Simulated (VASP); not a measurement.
VASP runs on SnS (space group Pnma) share one base input (PBE GGA, plane waves, VASP's PBE PAW potentials (set 64)) and change the settings named in each case.

INCAR:
```
! general
SYSTEM =SnS
PREC   =Accurate
ENCUT  =300
LREAL  =F
LASPH  =T

! electronic loop
EDIFF  =1E-6
NELM   =100
ALGO   =Normal
LMAXMIX=4

! smearing
ISMEAR =0
SIGMA  =0.01

! functional
GGA    =PE

! ions
ISIF   =2

! output
LWAVE  =F
LCHARG =F
```

POSCAR:
```
SnS
1.0
 11.3920200000   0.0000000000   0.0000000000
  0.0000000000   3.9568600000   0.0000000000
  0.0000000000   0.0000000000   4.5328100000
Sn S
4 4
Cartesian
  7.0816213926   0.9892150000   1.6750546074
  4.3103986074   2.9676450000   2.8577553926
 10.0064086074   2.9676450000   3.9414596074
  1.3856113926   0.9892150000   0.5913503926
  3.9587269500   0.9892150000   0.0480477860
  7.4332930500   2.9676450000   4.4847622140
  1.7372830500   2.9676450000   2.3144527860
  9.6547369500   0.9892150000   2.2183572140
```

### KPOINTS
```
Automatic mesh
0
Gamma
2 4 3
0 0 0
```

POTCAR, in this order: Sn_d S (PBE.64 set). Program: vasp_std.

```json
[
 {"change": "base run", "E(σ→0) (eV/atom)": "-4.4290", "pressure (GPa)": "0.82"},
 {"change": "GGA = PS", "E(σ→0) (eV/atom)": "-4.7788", "pressure (GPa)": "-2.01"},
 {"change": "GGA_COMPAT = .FALSE., LNONCOLLINEAR = .TRUE., LSORBIT = .TRUE., MAGMOM = 0.0 0.0 0.0 0.0 0.0 0.0 0.0 0.0 0.0 0.0 0.0 0.0 0.0 0.0 0.0 0.0 0.0 0.0 0.0 0.0 0.0 0.0 0.0 0.0, program vasp_ncl", "E(σ→0) (eV/atom)": "-4.4502", "pressure (GPa)": "0.79"},
 {"change": "KPOINTS 1×2×2 Γ-centred mesh", "E(σ→0) (eV/atom)": "(withheld)", "pressure (GPa)": "(withheld)"}
]
```

Q: What belongs in the gaps?

A: 
- KPOINTS 1×2×2 Γ-centred mesh, E(σ→0) (eV/atom): -4.3275
- KPOINTS 1×2×2 Γ-centred mesh, pressure (GPa): 1.57

Energies of different potentials or functionals have different zeros.  Unless said otherwise, spin-orbit coupling is left out, though it shifts the bands of the heavy elements here.

The structure comes from a computed database's SnS entry; how it stands against other phases isn't given here. The cell was not relaxed at this level. The pressures include Pulay stress from the low 300 eV cutoff, which can be as large as the values themselves, so they don't show whether the cell would really grow or shrink. The changes on the 1×2×2 mesh are errors of too coarse k-point sampling, not properties of SnS.
